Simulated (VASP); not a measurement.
VASP runs on CeO (space group Fm-3m) share one base input (LDA (Ceperley-Alder, Perdew-Zunger), plane waves, VASP's LDA PAW potentials (set 64)) and change the settings named in each case.

File KPOINTS:
```
Regular mesh
0
gamma
 15 15 15
0 0 0
```

POSCAR:
```
CeO
1
    0.0000000000     2.4831400000     2.4831400000
    2.4831400000     0.0000000000     2.4831400000
    2.4831400000     2.4831400000     0.0000000000
Ce O
1 1
Direct
  0.0000000000   0.0000000000   0.0000000000
  0.5000000000   0.5000000000   0.5000000000
```

**INCAR**
```
! general
SYSTEM  = CeO
PREC    = Accurate
ENCUT   = 400
LREAL   = F
LASPH   = T

! electronic loop
EDIFF   = 1E-6
NELM    = 100
ALGO    = Normal
LMAXMIX = 6

! smearing
ISMEAR  = 0
SIGMA   = 0.1

! ions
ISIF    = 2

! output
LWAVE   = F
LCHARG  = F
```

POTCAR, in this order: Ce O (LDA.64 set). Program: vasp_std.

Q: The input is changed, and against the base run the pressure increases by 2.58 GPa. Which change was made?
A. GGA = PS, POTCAR Ce O (PBE.64 set)
B. KPOINTS 5×5×5 Γ-centred mesh
C. GGA_COMPAT = .FALSE., LNONCOLLINEAR = .TRUE., LSORBIT = .TRUE., MAGMOM = 0.0 0.0 0.0 0.0 0.0 0.0, program vasp_ncl
D. LDAU = .TRUE., LDAUJ = 0 0, LDAUL = 3 -1, LDAUTYPE = 2, LDAUU = 7.0 0

A: A, GGA = PS, POTCAR Ce O (PBE.64 set)

At this cut-off the stress carries a Pulay error, which pulls relaxed volumes low.

The structure comes from a computed database's CeO entry (Fm-3m); how it stands against other phases isn't given here. The cell was not relaxed at this level. The run is not spin-polarised, so no magnetic state was tried.
